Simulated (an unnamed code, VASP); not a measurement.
# Cross-check of Rb2SiCl3F3 between VASP and the unnamed code

Aim: how closely do two programs agree when they are given the same cell, functional and k mesh? The cell is invented: As first built, before any earlier steps moved the atoms or strained the cell (in the runner's words): Cl for half of the F in the Rb2SiF6 structure of space group Fm-3m. It may not be a known or stable phase. The two relaxations start from unlike cells of this crystal (the structure described is the unnamed code's start), so only their ends are compared.

Calculated with the unnamed code; plane waves, with VASP 6.6.1 beside it; PBE.

## (1) Set-up

It takes space group R3m (No. 160, trigonal). Conventional cell: a = 6.300 Å, b = 6.300 Å, c = 15.433 Å, α = 90.00°, β = 90.00°, γ = 120.00°. Rb has 6 Cl at 3.18 Å and 6 F at 3.18 Å nearest. Nearest to Rb lie 6 F at 3.18 Å and 6 Cl at 3.18 Å. Nearest to Si lie 3 Cl at 1.82 Å and 3 F at 1.82 Å. F has 1 Si at 1.82 Å and 4 Rb at 3.18 Å nearest. Nearest to Cl lie 1 Si at 1.82 Å and 4 Rb at 3.18 Å. It derives from Rb2SiF6. As first built, before any earlier steps moved the atoms or strained the cell (in the runner's words): Cl for half of the F in the Rb2SiF6 structure of space group Fm-3m. Farther neighbours and most contacts between anions are not listed.

## (2) VASP: relaxation of cell and atoms, PBE

The relaxed volume is the usual yardstick between codes: in a stiff, nearly cubic crystal its relative difference is about their pressure difference at one cell divided by the bulk modulus.

Lines of VASP's logs that name or quote its potential files are left out.

INCAR

```
SYSTEM = Rb2SiCl3F3
PREC = Accurate
ENCUT = 600
EDIFF = 1E-07
NELM = 120
ISMEAR = 0
SIGMA = 0.03
LREAL = .FALSE.
ALGO = Normal
GGA = PE
NBANDS = 41
LORBIT = 11
LWAVE = .FALSE.
LCHARG = .FALSE.
ISIF = 3
IBRION = 2
NSW = 80
EDIFFG = -0.005
LASPH = .TRUE.
GGA_COMPAT = .FALSE.
NELMIN = 4
EFERMI = MIDGAP
KPAR = 2
```

POSCAR

```
Rb2SiCl3F3
1.0
    0.1455629348      4.7531634716      4.7531634716
    4.8987264064      0.0000000000      4.8987264064
    4.8987264064      4.8987264064      0.0000000000
Rb Si F Cl
2 1 3 3
Direct
    0.7421515549      0.7526161484      0.7526161484
    0.2672158819      0.2442613727      0.2442613727
    0.9656906792      0.0114364403      0.0114364403
    0.7930441843      0.1864790853      0.8339976452
    0.7930441843      0.8339976452      0.1864790853
    0.7930441843      0.1864790853      0.1864790853
    0.2152697771      0.2342079177      0.7752611526
    0.2152697771      0.7752611526      0.2342079177
    0.2152697771      0.7752611526      0.7752611526
```

KPOINTS

```
Automatic mesh
0
Gamma
4 4 4
0 0 0
```

PAW data sets: Rb_sv, Si, F and Cl (PBE family, release 64).

Run with:

```sh
$ mpirun -np 2 vasp_std
```

Numbers of over 12 decimals in the logs are rounded to 6 here.

The log of the run:

```text
[banner, memory and clock lines left out]
running    2 mpi-ranks, on    1 nodes
 distrk:  each k-point on    1 cores,    2 groups
 distr:  one band on    1 cores,    1 groups

 POSCAR found type information on POSCAR RbSiF Cl
 POSCAR found :  4 types and       9 ions
 LDA part: xc-table for (Slater+PW92), standard interpolation
 POSCAR, INCAR and KPOINTS ok, starting setup
 FFT: planning ... GRIDC
 FFT: planning ... GRID_SOFT
 FFT: planning ... GRID
 WAVECAR not read
 entering main loop
       N       E                     dE             d eps       ncg     rms          rms(c)
DAV:   1     0.509282205802E+03    0.50928E+03   -0.32587E+04  1066   0.153E+03
DAV:   2     0.337154933687E+01   -0.50591E+03   -0.48794E+03  1363   0.311E+02
DAV:   3    -0.394952832378E+02   -0.42867E+02   -0.42675E+02  1324   0.993E+01
DAV:   4    -0.415225986617E+02   -0.20273E+01   -0.20241E+01  1628   0.152E+01
DAV:   5    -0.415564770136E+02   -0.33878E-01   -0.33875E-01  1556   0.218E+00    0.128E+01
DAV:   6    -0.391903931578E+02    0.23661E+01   -0.93652E+00  1228   0.153E+01    0.722E+00
DAV:   7    -0.391292271849E+02    0.61166E-01   -0.59632E-01  1284   0.358E+00    0.359E+00
DAV:   8    -0.391169158804E+02    0.12311E-01   -0.93603E-02  1444   0.155E+00    0.130E+00
DAV:   9    -0.391218259943E+02   -0.49101E-02   -0.18878E-02  1300   0.814E-01    0.256E-01
DAV:  10    -0.391235097910E+02   -0.16838E-02   -0.44991E-03  1308   0.295E-01    0.155E-01
DAV:  11    -0.391237900299E+02   -0.28024E-03   -0.92157E-04  1428   0.191E-01    0.519E-02
DAV:  12    -0.391238224137E+02   -0.32384E-04   -0.16838E-04  1220   0.713E-02    0.300E-02
DAV:  13    -0.391238149524E+02    0.74613E-05   -0.12013E-05  1324   0.180E-02    0.212E-02
DAV:  14    -0.391238113240E+02    0.36284E-05   -0.70819E-06  1340   0.155E-02    0.223E-03
DAV:  15    -0.391238111547E+02    0.16931E-06   -0.63925E-07  1212   0.408E-03    0.233E-03
DAV:  16    -0.391238111998E+02   -0.45023E-07   -0.11447E-07   868   0.202E-03
   1 F= -.39123811E+02 E0= -.39123811E+02  d E =-.391238E+02
[... from here on, the cycles between the ionic steps are left out ...]
   2 F= -.39123849E+02 E0= -.39123849E+02  d E =-.379298E-04
   3 F= -.39123866E+02 E0= -.39123866E+02  d E =-.544927E-04
   4 F= -.39123868E+02 E0= -.39123868E+02  d E =-.563543E-04
   5 F= -.39123893E+02 E0= -.39123893E+02  d E =-.256950E-04
   6 F= -.39123905E+02 E0= -.39123905E+02  d E =-.378603E-04
   7 F= -.39123907E+02 E0= -.39123907E+02  d E =-.395944E-04
   8 F= -.39123926E+02 E0= -.39123926E+02  d E =-.184398E-04
   9 F= -.39123929E+02 E0= -.39123929E+02  d E =-.214664E-04
  10 F= -.39123929E+02 E0= -.39123929E+02  d E =-.218524E-04
 curvature:  -1.33 expect dE=-0.196E-04 dE for cont linesearch -0.436E-09
 trial: gam= 0.33999 g(F)=  0.116E-04 g(S)=  0.303E-05 ort = 0.208E-06 (trialstep = 0.643E+00)
 search vector abs. value=  0.301E-04
 bond charge predicted
       N       E                     dE             d eps       ncg     rms          rms(c)
DAV:   1    -0.391239549823E+02   -0.25907E-04   -0.17577E-03  1086   0.212E-01    0.340E-02
DAV:   2    -0.391239415053E+02    0.13477E-04   -0.10591E-04  1222   0.529E-02    0.110E-02
DAV:   3    -0.391239390438E+02    0.24614E-05   -0.65695E-06  1257   0.127E-02    0.516E-03
DAV:   4    -0.391239382044E+02    0.83949E-06   -0.22487E-06  1380   0.754E-03    0.234E-03
DAV:   5    -0.391239378753E+02    0.32907E-06   -0.14505E-07   838   0.209E-03    0.155E-03
DAV:   6    -0.391239375840E+02    0.29129E-06   -0.43138E-08   629   0.116E-03    0.675E-04
DAV:   7    -0.391239373594E+02    0.22456E-06   -0.14524E-08   618   0.639E-04    0.178E-04
DAV:   8    -0.391239373366E+02    0.22874E-07   -0.45062E-09   551   0.298E-04
  11 F= -.39123937E+02 E0= -.39123937E+02  d E =-.833571E-05
 trial-energy change:   -0.000008  1 .order   -0.000008   -0.000009   -0.000007
 step:   2.3698(harm=  2.3698)  dis= 0.00077  next Energy=   -39.123946 (dE=-0.175E-04)
 reached required accuracy - stopping structural energy minimisation
```

OUTCAR, selected parts (step 2):

```text
ion  position               nearest neighbor table
   1  0.742  0.753  0.753-   9 3.35   8 3.35   7 3.35   7 3.39   8 3.39   9 3.39   4 3.52   6 3.52
                             4 3.52   5 3.52   6 3.52   5 3.52   3 4.18   3 4.18   3 4.18   3 4.20
   2  0.267  0.244  0.244-   4 3.17   5 3.17   6 3.17   8 3.48   7 3.48   9 3.48   9 3.48   7 3.48
                             8 3.48   6 3.64   4 3.64   5 3.64   3 3.77   3 4.32   3 4.32   3 4.32
   3  0.966  0.011  0.011-   6 1.69   5 1.69   4 1.69   7 2.28   8 2.28   9 2.28   2 3.77   1 4.18
                             1 4.18   1 4.18   1 4.20   2 4.32   2 4.32   2 4.32
   4  0.793  0.186  0.834-   3 1.69   2 3.17   1 3.52   1 3.52   2 3.64
   5  0.793  0.834  0.186-   3 1.69   2 3.17   1 3.52   1 3.52   2 3.64
   6  0.793  0.186  0.186-   3 1.69   2 3.17   1 3.52   1 3.52   2 3.64
   7  0.215  0.234  0.775-   3 2.28   1 3.35   1 3.39   2 3.48   2 3.48
   8  0.215  0.775  0.234-   3 2.28   1 3.35   1 3.39   2 3.48   2 3.48
   9  0.215  0.775  0.775-   3 2.28   1 3.35   1 3.39   2 3.48   2 3.48

  LATTYP: Found a trigonal (rhomboedric) cell.
 ALAT       =     6.7235641250
 COS(alpha) =     0.4691555672

 Subroutine GETGRP returns: Found  6 space group operations
 (whereof  6 operations were pure point group operations)

The static configuration has the point symmetry C_3v.

 Found     13 irreducible k-points:

   k-points           NKPTS =     13   k-points in BZ     NKDIM =     13   number of bands    NBANDS=     41

   dimension x,y,z NGX =    54 NGY =   56 NGZ =   56
   dimension x,y,z NGXF=   108 NGYF=  112 NGZF=  112

   ENCUT  =  600.0 eV  44.10 Ry    6.64 a.u.  13.43 13.84 13.84*2*pi/ulx,y,z

   NELECT =      64.0000    total number of electrons

 k-points in reciprocal lattice and weights: Automatic mesh
   0.00000000  0.00000000  0.00000000       0.016
   0.25000000  0.00000000  0.00000000       0.031
   0.50000000  0.00000000  0.00000000       0.016
   0.00000000  0.25000000  0.00000000       0.094
   0.25000000  0.25000000  0.00000000       0.094
   0.50000000  0.25000000  0.00000000       0.094
  -0.25000000  0.25000000  0.00000000       0.094
   0.00000000  0.50000000  0.00000000       0.047
   0.25000000  0.50000000  0.00000000       0.094
   0.50000000  0.50000000  0.00000000       0.047
  -0.00000000  0.50000000  0.25000000       0.188
   0.25000000  0.50000000  0.25000000       0.094
  -0.25000000  0.50000000  0.25000000       0.094

 average (electrostatic) potential at core
       1 -37.7365       2 -37.7985       3 -90.2113       4 -79.2519       5 -79.2519
       6 -79.2519       7 -94.5973       8 -94.5973       9 -94.5973

 E-fermi :   1.0745

 k-point     1 :       0.0000    0.0000    0.0000
  band No.  band energies     occupation
    ...
     28      -2.0413      2.00000
     29      -2.0413      2.00000
     30      -1.2417      2.00000
     31      -1.2417      2.00000
     32      -1.2361      2.00000
     33       3.3851      0.00000
     34       4.5461      0.00000
     35       6.0378      0.00000
     36       6.0378      0.00000
     37       6.5644      0.00000
    ...

 k-point     2 :       0.2500    0.0000    0.0000
  band No.  band energies     occupation
    ...
     28      -2.1288      2.00000
     29      -2.1288      2.00000
     30      -1.2826      2.00000
     31      -1.2826      2.00000
     32      -1.2499      2.00000
     33       3.6676      0.00000
     34       4.8661      0.00000
     35       6.4330      0.00000
     36       6.4330      0.00000
     37       6.6253      0.00000
    ...

 k-point     3 :       0.5000    0.0000    0.0000
  band No.  band energies     occupation
    ...
     28      -2.2197      2.00000
     29      -2.2197      2.00000
     30      -1.3181      2.00000
     31      -1.3181      2.00000
     32      -1.2638      2.00000
     33       3.8532      0.00000
     34       5.6814      0.00000
     35       6.0403      0.00000
     36       6.8698      0.00000
     37       6.8698      0.00000
    ...

  Total        0.0075993      0.0075993      0.0075993      0.0004004     -0.0004004      0.0004004
  in kB        0.0540520      0.0540520      0.0540520      0.0028479     -0.0028479      0.0028479
  external PRESSURE =       0.0540520 kB  Pullay stress =       0.0000000 kB

  energy-cutoff  :      600.00
  volume of cell :      225.25
      direct lattice vectors                 reciprocal lattice vectors
     0.152471472  4.754242743  4.754242743    -0.106883123  0.106883123  0.106883123
     4.906714215  0.000000000  4.906714215     0.103561832 -0.103561832  0.100240541
     4.906714215  4.906714215  0.000000000     0.103561832  0.100240541 -0.103561832

 POSITION                                       TOTAL-FORCE (eV/Angst)
 -----------------------------------------------------------------------------------
      7.49887      7.22127      7.22127        -0.001318      0.001318      0.001318
      2.43821      2.46850      2.46850         0.000369     -0.000369     -0.000369
      0.25924      4.64747      4.64747         0.002551     -0.002551     -0.002551
      5.12891      7.86484      4.68452         0.000643     -0.003922     -0.000643
      5.12891      4.68452      7.86484         0.000643     -0.000643     -0.003922
      1.94859      4.68452      4.68452         0.003922     -0.000643     -0.000643
      4.98558      4.82784      2.17126        -0.003502      0.003502     -0.000194
      4.98558      2.17126      4.82784        -0.003502     -0.000194      0.003502
      7.64217      4.82784      4.82784         0.000194      0.003502      0.003502
 -----------------------------------------------------------------------------------
    total drift:                               -0.000141      0.000135      0.000135

  FREE ENERGIE OF THE ION-ELECTRON SYSTEM (eV)
  ---------------------------------------------------
  free  energy   TOTEN  =       -39.1239373366 eV

  energy  without entropy=      -39.1239373366  energy(sigma->0) =      -39.12393734

 reached required accuracy - stopping structural energy minimisation

 total charge
# of ion       s       p       d       tot
------------------------------------------
    1        1.935   5.355   0.015   7.306
    2        1.934   5.355   0.013   7.302
    3        0.598   0.783   0.000   1.381
    4        1.737   4.393   0.000   6.131
    5        1.737   4.393   0.000   6.131
    6        1.737   4.393   0.000   6.131
    7        1.599   3.559   0.000   5.158
    8        1.599   3.559   0.000   5.158
    9        1.599   3.559   0.000   5.158
--------------------------------------------------
tot         14.477  35.349   0.028  49.854

[... 3 further parts left out ...]
```

CONTCAR:

```
Rb2SiCl3F3
   1.00000000000000
     0.1524714716322792    4.7542427432778798    4.7542427432778798
     4.9067142149101599    0.0000000000000000    4.9067142149101599
     4.9067142149101599    4.9067142149101599    0.0000000000000000
  Rb              Si              F               Cl
     2     1     3     3
Direct
     0.7421617259840777    0.7526127580386415    0.7526127580386415
     0.2670792877331799    0.2443069040889423    0.2443069040889423
     0.9657638506692607    0.0114120498102494    0.0114120498102494
     0.7931205451897739    0.1862411131381186    0.8343972286339905
     0.7931205451897739    0.8343972286339905    0.1862411131381186
     0.7931205451897739    0.1862411131381186    0.1862411131381186
     0.2152111667480519    0.2339841381677098    0.7754023475421192
     0.2152111667480519    0.7754023475421192    0.2339841381677098
     0.2152111667480519    0.7754023475421192    0.7754023475421192
```

The gap is read on the k-mesh alone, so it is an upper bound where the band edges lie off the mesh. The run keeps the 6 symmetry operations of its start, so it cannot find a distortion of lower symmetry.

(Part 1 of 2 ends here.)

[Lines on the potential files, build, host, timing and source positions are cut from VASP's logs without a mark.]

[Logs are printed without paths, hosts, clocks, repeated set-up lines and the standing remarks that a program may print on its own settings, such as how far it seeks lower states.]

[Hosts, paths, dates, database ids (printed as entryN), source tags and the programs' standing remarks are cut or masked in the printed files.]

[VASP runs that did not converge can be left out without a line of their own.]
